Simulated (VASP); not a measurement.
All values below come from PBE GGA, VASP's PBE PAW potentials (set 64) (plane waves; VASP 6.6.1).

A VASP calculation is set up with these files.

File POSCAR:
```
MoC
1
    3.9638470000     0.0000000000     0.0000000000
   -1.9819230000     3.4327920000     0.0000000000
    0.0000000000     0.0000000000     5.5246320000
Mo C
2 2
Direct
  0.0000000000   0.0000000000   0.0000000000
  0.0000000000   0.0000000000   0.5000000000
  0.3333330000   0.6666670000   0.2500000000
  0.6666670000   0.3333330000   0.7500000000
```

**INCAR**
```
# general
SYSTEM  = MoC
PREC    = Accurate
ENCUT   = 520
LREAL   = .False.
LASPH   = .True.
NBANDS  = 26

# electronic loop
EDIFF   = 1E-6
NELM    = 100
ALGO    = Normal
LMAXMIX = 4

# smearing
ISMEAR  = 0
SIGMA   = 0.05

# functional
GGA     = PE

# ions
ISIF    = 2

# output
LWAVE   = .False.
LCHARG  = .False.
```

KPOINTS:
```
Automatic mesh
0
Gamma
6 6 4
0 0 0
```

POTCAR, in this order: Mo_sv C (PBE.64 set). Program: vasp_std.

What VASP printed:

File OSZICAR:
```
       N       E                     dE             d eps       ncg     rms          rms(c)
DAV:   1     0.291781394995E+03    0.29178E+03   -0.20050E+04  1132   0.132E+03
DAV:   2    -0.250794594844E+02   -0.31686E+03   -0.30930E+03  1322   0.375E+02
DAV:   3    -0.369976303568E+02   -0.11918E+02   -0.11587E+02  1380   0.646E+01
DAV:   4    -0.372952866709E+02   -0.29766E+00   -0.29547E+00  1298   0.879E+00
DAV:   5    -0.373018973524E+02   -0.66107E-02   -0.66025E-02  1362   0.117E+00    0.178E+01
DAV:   6    -0.374963198217E+02   -0.19442E+00   -0.62072E+01  1142   0.386E+01    0.183E+01
DAV:   7    -0.307315520137E+02    0.67648E+01   -0.26234E+01  1232   0.217E+01    0.350E+00
DAV:   8    -0.306643111659E+02    0.67241E-01   -0.12187E+00  1220   0.570E+00    0.191E+00
DAV:   9    -0.306129855252E+02    0.51326E-01   -0.26737E-01  1232   0.283E+00    0.856E-01
DAV:  10    -0.306101085601E+02    0.28770E-02   -0.20633E-02  1418   0.850E-01    0.343E-01
DAV:  11    -0.306104715742E+02   -0.36301E-03   -0.38748E-03  1242   0.383E-01    0.130E-01
DAV:  12    -0.306102206756E+02    0.25090E-03   -0.97721E-04  1236   0.146E-01    0.369E-02
DAV:  13    -0.306102168464E+02    0.38292E-05   -0.11386E-04  1204   0.660E-02    0.833E-03
DAV:  14    -0.306102165087E+02    0.33770E-06   -0.64365E-06  1072   0.130E-02
   1 F= -.30610217E+02 E0= -.30603414E+02  d E =-.136044E-01
```

**OUTCAR**
```
------------------------ aborting loop because EDIFF is reached ----------------------------------------
  FORCE on cell =-STRESS in cart. coord.  units (eV):
  Direction    XX          YY          ZZ          XY          YZ          ZX
  --------------------------------------------------------------------------------------
  Total      -23.3644004    -23.3643977    -16.1884291     -0.0000034      0.0000000      0.0000000
  in kB     -497.9634819   -497.9634243   -345.0226150     -0.0000725      0.0000000      0.0000000
  external PRESSURE =    -446.9831737 kB  Pullay stress =       0.0000000 kB
  volume of cell :       75.17
      direct lattice vectors                 reciprocal lattice vectors
     3.963847000  0.000000000  0.000000000     0.252280171  0.145653996  0.000000000
    -1.981923000  3.432792000  0.000000000     0.000000000  0.291308066  0.000000000
     0.000000000  0.000000000  5.524632000     0.000000000  0.000000000  0.181007531
 POSITION                                       TOTAL-FORCE (eV/Angst)
 -----------------------------------------------------------------------------------
      0.00000      0.00000      0.00000         0.000000      0.000000      0.000000
      0.00000      0.00000      2.76232         0.000000      0.000000      0.000000
     -0.00000      2.28853      1.38116         0.000000     -0.000000     -0.000000
      1.98193      1.14426      4.14347        -0.000000      0.000000      0.000000
 -----------------------------------------------------------------------------------
    total drift:                                0.000000      0.000000      0.000000
  FREE ENERGIE OF THE ION-ELECTRON SYSTEM (eV)
  ---------------------------------------------------
  free  energy   TOTEN  =       -30.6102165087 eV

  energy  without entropy=      -30.5966121217  energy(sigma->0) =      -30.60341432
```
(Selected blocks of OUTCAR.)

The structure was generated: MoC was put into the NiAs type (P6_3/mmc), which need not be its known phase. The cell was not relaxed at this level. The k-mesh is coarse (spacing up to 0.31 per Å, 2π included), so the numbers may not be converged in it. The run is one of a series of settings (NBANDS = 26 against the base run), some of them coarse on purpose.
